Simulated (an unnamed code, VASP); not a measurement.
# Al14Ga6As7 (Al/GaAs(001) contact): VASP beside the unnamed code

Aim: how closely do two programs agree when they are given the same cell, functional and k mesh? Of the first pair: The structure shown is the start of the unnamed-code relaxation below; VASP solves that cell, so the two are compared at the walk's first step.

Method: plane waves, with VASP 6.6.1 beside it; PBE, in the unnamed code.

### Step 1. Starting point

The cell holds 27 atoms: 14 Al, 7 As and 6 Ga. Its edges and angles: a = 3.997 Å, b = 3.997 Å, c = 34.174 Å, α = 90.0°, β = 90.0°, γ = 90.0°. The structure's axis is c.

### Step 2. The unnamed code: relaxation, PBE

The unnamed code runs on its default PAW (the set named soft_2) files.

The two programs are compared at the cell with which this relaxation starts, whose forces are those of its first step.

input.yaml

```yaml
crystal:
  lattice:
    - [3.997274634, 0.0, 0.0]
    - [0.0, 3.997274634, 0.0]
    - [0.0, 0.0, 34.174468369]
  atoms:
    - { symbol: Al, position: [0.0, 0.0, 0.0] }
    - { symbol: Al, position: [0.5, 0.5, 0.0] }
    - { symbol: Al, position: [0.5, 0.0, 0.0600617408] }
    - { symbol: Al, position: [0.0, 0.5, 0.0600617408] }
    - { symbol: Al, position: [0.0, 0.0, 0.1201234816] }
    - { symbol: Al, position: [0.5, 0.5, 0.1201234816] }
    - { symbol: Al, position: [0.5, 0.0, 0.1801852224] }
    - { symbol: Al, position: [0.0, 0.5, 0.1801852224] }
    - { symbol: Al, position: [0.0, 0.0, 0.2402469632] }
    - { symbol: Al, position: [0.5, 0.5, 0.2402469632] }
    - { symbol: Al, position: [0.5, 0.0, 0.3003087041] }
    - { symbol: Al, position: [0.0, 0.5, 0.3003087041] }
    - { symbol: Al, position: [0.0, 0.0, 0.3603704449] }
    - { symbol: Al, position: [0.5, 0.5, 0.3603704449] }
    - { symbol: As, position: [0.0, 0.0, 0.4320613918] }
    - { symbol: Ga, position: [0.5, 0.0, 0.4734153636] }
    - { symbol: As, position: [0.5, 0.5, 0.5147693354] }
    - { symbol: Ga, position: [0.0, 0.5, 0.5561233071] }
    - { symbol: As, position: [0.0, 0.0, 0.5974772789] }
    - { symbol: Ga, position: [0.5, 0.0, 0.6388312507] }
    - { symbol: As, position: [0.5, 0.5, 0.6801852224] }
    - { symbol: Ga, position: [0.0, 0.5, 0.7215391942] }
    - { symbol: As, position: [0.0, 0.0, 0.762893166] }
    - { symbol: Ga, position: [0.5, 0.0, 0.8042471377] }
    - { symbol: As, position: [0.5, 0.5, 0.8456011095] }
    - { symbol: Ga, position: [0.0, 0.5, 0.8869550813] }
    - { symbol: As, position: [0.0, 0.0, 0.928309053] }
hamiltonian:
  xc: pbe
kpoints:
  mp_grid: { grid: [8, 8, 1] }
scf:
  occupations: { method: fermi_dirac, width: 0.05 }
  convergence: { dr2_threshold: 1.0e-09 }
output:
  eigenvalues: true
  write_potential: true
  write_density: true
  volumetric_format: npy
relax:
  cell: { fix: [a, b, alpha, beta, gamma] }
  f_tol: 0.02
  max_steps: 60
checkpoint:
  write: ontop.run
  compress: false
  write_wavefunctions: false
```

Command:

```
$ dft run input.yaml --threads 4 --pin off --max-ram 8192MiB --backend cpu --events-out ev --progress --plain --runs-dir out
```

Numbers of over 12 decimals in the logs are rounded to 6 here.

The log of the run:

```text
Engine: dft, x86_64-unknown-linux-gnu
Pseudopotentials: kind: paw
Pseudopotential: Al, paw, valence charge 3, recommended cutoff 420 eV (normal), Al.paw
Pseudopotential: As, paw, valence charge 15, recommended cutoff 420 eV (normal), As.paw
Pseudopotential: Ga, paw, valence charge 13, recommended cutoff 420 eV (normal), Ga.paw
Functional definition: PBE
  parameter kappa = 0.804
  parameter beta = 0.066725
  exchange = pbe_x(kappa = kappa, mu = beta*pi^2/3)
  correlation = pbe_c(beta = beta)
Crystal: 27 atoms, lattice volume = 546.047 Å³
Basis set: ecut = 420 eV, 10667 PW (Γ), exchange–correlation on 54×54×480 points (8 copies of the dense FFT grid, shifted against one another)
Bands: 140, of which v1, the nominal top of the filled ones, is band 113 counted from 1 (112 counted from 0)
Symmetry: 8 space group operations
Space group: P-4m2 (ITA 115), of the structure as read, at distance tolerance 8.2e-5 Å
k-points: 15 of 64
Non-local potential: Al, projectors of the file, l = 0: 2, l = 1: 2, l = 2: 1
Non-local potential: As, projectors of the file, l = 0: 2, l = 1: 2, l = 2: 3, l = 3: 1
Non-local potential: Ga, projectors of the file, l = 0: 2, l = 1: 2, l = 2: 3, l = 3: 1
PAW form: soft (Blöchl's): semilocal exchange-correlation on the pseudo side does not see the compensation charge
PAW one-centre angular grid: Al, 110 points (default); XC on 64 Gauss nodes
PAW one-centre angular grid: As, 590 points (default); XC on 64 Gauss nodes
PAW one-centre angular grid: Ga, 590 points (default); XC on 64 Gauss nodes
Initial density: superposition of atomic densities (neutral atoms: chi_scale 0, normalization atom), corrected by the library's trained network
Initial wavefunctions: pseudopotential atomic-orbital guess
Functional: x = pbe(κ = 0.804, μ = 0.219515), c = pbe(β = 0.066725)
SCF iter   1: F=—  HF=-64218.111991 eV  |F-HF|=—  |Δ(HF+E_count)|=         —  Δρ=1.80e-3  dr2=1.22e-1  ethr=1.77e-3  ⟨swp⟩=5.7  Hψ=7896  notcnv=0  defer=72
preconditioner: auto → Kerker (q_TF=auto, 2.354 Å⁻¹)  [metal: Δε(μ)=0.065 eV  Ē_g=11.490 eV  σ=0.050 eV  W_gap=0.30  n_scr=136 (ndim 8)  ℏωp=19.8 eV  f_vac=0.008  D(μ)=6.31/eV (n_scr^D=14)]
SCF iter   2: F=—  HF=-64218.097432 eV  |F-HF|=—  |Δ(HF+E_count)|=   1.46e-2  Δρ=1.17e-3  dr2=8.06e-2  ethr=5.41e-5  ⟨swp⟩=1.4  Hψ=2426  notcnv=0  defer=131
SCF iter   3: F=—  HF=-64218.096302 eV  |F-HF|=—  |Δ(HF+E_count)|=   1.13e-3  Δρ=8.58e-4  dr2=6.88e-2  ethr=3.58e-5  ⟨swp⟩=2.0  Hψ=2410  notcnv=0  defer=131
SCF iter   4: F=—  HF=-64218.093209 eV  |F-HF|=—  |Δ(HF+E_count)|=   3.09e-3  Δρ=3.54e-4  dr2=5.75e-2  ethr=3.06e-5  ⟨swp⟩=1.0  Hψ=1882  notcnv=0  defer=131
SCF iter   5: F=—  HF=-64218.092300 eV  |F-HF|=—  |Δ(HF+E_count)|=   9.08e-4  Δρ=4.90e-4  dr2=2.21e-2  ethr=2.55e-5  ⟨swp⟩=1.0  Hψ=1882  notcnv=0  defer=131
SCF iter   6: F=—  HF=-64218.091068 eV  |F-HF|=—  |Δ(HF+E_count)|=   1.23e-3  Δρ=1.85e-4  dr2=7.74e-3  ethr=9.83e-6  ⟨swp⟩=2.3  Hψ=3430  notcnv=0  defer=131
SCF iter   7: F=—  HF=-64218.090428 eV  |F-HF|=—  |Δ(HF+E_count)|=   6.40e-4  Δρ=1.36e-4  dr2=1.26e-3  ethr=3.44e-6  ⟨swp⟩=2.0  Hψ=2423  notcnv=0  defer=131
SCF iter   8: F=—  HF=-64218.090341 eV  |F-HF|=—  |Δ(HF+E_count)|=   8.70e-5  Δρ=7.46e-5  dr2=1.75e-4  ethr=5.60e-7  ⟨swp⟩=2.4  Hψ=2985  notcnv=0  defer=131
SCF iter   9: F=—  HF=-64218.090364 eV  |F-HF|=—  |Δ(HF+E_count)|=   2.26e-5  Δρ=5.23e-5  dr2=4.47e-5  ethr=7.76e-8  ⟨swp⟩=2.0  Hψ=3011  notcnv=0  defer=131
SCF iter  10: F=—  HF=-64218.090415 eV  |F-HF|=—  |Δ(HF+E_count)|=   5.12e-5  Δρ=1.93e-5  dr2=1.22e-5  ethr=1.99e-8  ⟨swp⟩=2.0  Hψ=2970  notcnv=0  defer=131
SCF iter  11: F=—  HF=-64218.090523 eV  |F-HF|=—  |Δ(HF+E_count)|=   1.08e-4  Δρ=1.08e-5  dr2=5.49e-6  ethr=5.41e-9  ⟨swp⟩=2.0  Hψ=2801  notcnv=0  defer=189
SCF iter  12: F=—  HF=-64218.090523 eV  |F-HF|=—  |Δ(HF+E_count)|=   4.34e-8  Δρ=4.38e-6  dr2=9.16e-7  ethr=2.44e-9  ⟨swp⟩=2.0  Hψ=2247  notcnv=0  defer=189
SCF iter  13: F=—  HF=-64218.090523 eV  |F-HF|=—  |Δ(HF+E_count)|=   3.41e-8  Δρ=2.56e-6  dr2=4.73e-7  ethr=4.07e-10  ⟨swp⟩=2.0  Hψ=3563  notcnv=0  defer=189
SCF iter  14: F=—  HF=-64218.090523 eV  |F-HF|=—  |Δ(HF+E_count)|=   2.05e-8  Δρ=1.58e-6  dr2=9.34e-8  ethr=2.10e-10  ⟨swp⟩=2.0  Hψ=2808  notcnv=0  defer=189
SCF iter  15: F=—  HF=-64218.090523 eV  |F-HF|=—  |Δ(HF+E_count)|=   2.26e-9  Δρ=7.72e-7  dr2=2.52e-8  ethr=4.15e-11  ⟨swp⟩=2.0  Hψ=3345  notcnv=0  defer=189
SCF iter  16: F=—  HF=-64218.090523 eV  |F-HF|=—  |Δ(HF+E_count)|=   2.84e-9  Δρ=4.60e-7  dr2=9.71e-9  ethr=1.12e-11  ⟨swp⟩=2.0  Hψ=3510  notcnv=0  defer=189
SCF iter  17: F=—  HF=-64218.090523 eV  |F-HF|=—  |Δ(HF+E_count)|=  3.49e-10  Δρ=1.91e-7  dr2=2.20e-9  ethr=4.32e-12  ⟨swp⟩=2.0  Hψ=2164  notcnv=0  defer=189
SCF iter  18: F=-64218.090523 eV  HF=-64218.090523 eV  |F-HF|=3.27e-10  |Δ(HF+E_count)|=  1.96e-10  Δρ=1.28e-7  dr2=1.55e-10  ethr=1.00e-12  ⟨swp⟩=14.1  Hψ=12948  notcnv=0
[...]
atom  17  As     0.00000000    -0.00000000    -0.00072000
  atom  18  Ga    -0.00000000     0.00000000     0.00072710
  atom  19  As     0.00000000    -0.00000000     0.00011916
  atom  20  Ga    -0.00000000     0.00000000    -0.00014277
  atom  21  As     0.00000000    -0.00000000     0.00000000
  atom  22  Ga    -0.00000000     0.00000000     0.00014277
  atom  23  As     0.00000000    -0.00000000    -0.00011916
  atom  24  Ga    -0.00000000     0.00000000    -0.00072710
  atom  25  As     0.00000000    -0.00000000     0.00072000
  atom  26  Ga    -0.00000000     0.00000000    -0.00000186
  atom  27  As     0.00000000    -0.00000000    -0.00096516
  max |Σ_I F_I| component: 2.67e-16 eV/Å
--- Stress (GPa, compression-positive) ---
        0.969837       0.000000      -0.000000
        0.000000       0.969837      -0.000000
       -0.000000      -0.000000      -0.004457
  P = ⅓ Tr σ = 0.6451 GPa (6.451 kbar)
--- Band table (eV; the first three rows and the last of 15) ---
  k-point 0: bands = [... 109 lower, 7.3477, 7.3963, 7.5136, 7.8178, 7.8295, 7.8295, 7.9771, 8.4186, ... 23 higher]
  k-point 1: bands = [... 109 lower, 7.3624, 7.6396, 7.8151, 7.9008, 8.1376, 8.5371, 8.6302, 8.7930, ... 23 higher]
  k-point 2: bands = [... 109 lower, 7.3599, 7.5104, 7.9191, 8.1159, 8.1924, 8.6664, 9.0263, 9.1385, ... 23 higher]
  k-point 14: bands = [... 109 lower, 4.8628, 5.7977, 5.7977, 5.8391, 6.1344, 6.8654, 6.8654, 7.3294, ... 23 higher]
--- Relaxed structure (5 steps of the walk, 5 accepted, 1 SCFs on fresh bases) ---
  F+E_penalty+E_count = -64218.23144210 eV   max|allowed force component| = 2.072e-3 eV/Å   (the final SCF, on the basis selected at the relaxed cell)
  cell:  # Å, volume = 549.0670 Å³
    - [3.997274634, 0.0, 0]
    - [0.0, 3.997274634, 0.0]
    - [0, 0.0, 34.363499580928]
  atoms:
    - { symbol: Al, position: [0, 0.0, 0.00445841] }
    - { symbol: Al, position: [0.500000, 0.500000, -0.00136181] }
    - { symbol: Al, position: [0.500000, 0.0, 0.060365] }
    - { symbol: Al, position: [0, 0.500000, 0.060886] }
    - { symbol: Al, position: [0, 0.0, 0.120113] }
    - { symbol: Al, position: [0.500000, 0.500000, 0.120165] }
    - { symbol: Al, position: [0.500000, 0.0, 0.180066] }
    - { symbol: Al, position: [0, 0.500000, 0.180304] }
    - { symbol: Al, position: [0, 0.0, 0.240257] }
    - { symbol: Al, position: [0.500000, 0.500000, 0.240205] }
    - { symbol: Al, position: [0.500000, 0.0, 0.299484] }
    - { symbol: Al, position: [0, 0.500000, 0.300005] }
    - { symbol: Al, position: [0, 0.0, 0.355912] }
    - { symbol: Al, position: [0.500000, 0.500000, 0.361732] }
    - { symbol: As, position: [0, 0.0, 0.425915] }
    - { symbol: Ga, position: [0.500000, 0.0, 0.467537] }
    - { symbol: As, position: [0.500000, 0.500000, 0.510595] }
    - { symbol: Ga, position: [0, 0.500000, 0.553021] }
    - { symbol: As, position: [0, 0.0, 0.595438] }
    - { symbol: Ga, position: [0.500000, 0.0, 0.637814] }
    - { symbol: As, position: [0.500000, 0.500000, 0.680185] }
    - { symbol: Ga, position: [0, 0.500000, 0.722557] }
    - { symbol: As, position: [0, 0.0, 0.764933] }
    - { symbol: Ga, position: [0.500000, 0.0, 0.807350] }
    - { symbol: As, position: [0.500000, 0.500000, 0.849775] }
    - { symbol: Ga, position: [0, 0.500000, 0.892834] }
    - { symbol: As, position: [0, 0.0, 0.934455] }
```

Elapsed: 4.2 min, on 4 threads of Intel Xeon Platinum 8559C (Emerald Rapids), shared host; peak memory 2.4 GiB.

Reading the cycles: dr2 is the Hartree energy of the density residual (eV), the measure of convergence; HF is the Harris–Foulkes estimate of the energy, which meets the free energy F at convergence.

(Part 1 of 3 ends here.)

[Lines on the potential files, build, host, timing and source positions are cut from VASP's logs without a mark.]

[Logs are printed without paths, hosts, clocks, repeated set-up lines and the standing remarks that a program may print on its own settings, such as how far it seeks lower states.]

[Hosts, paths, dates, database ids (printed as entryN), source tags and the programs' standing remarks are cut or masked in the printed files.]

[VASP runs that did not converge can be left out without a line of their own.]
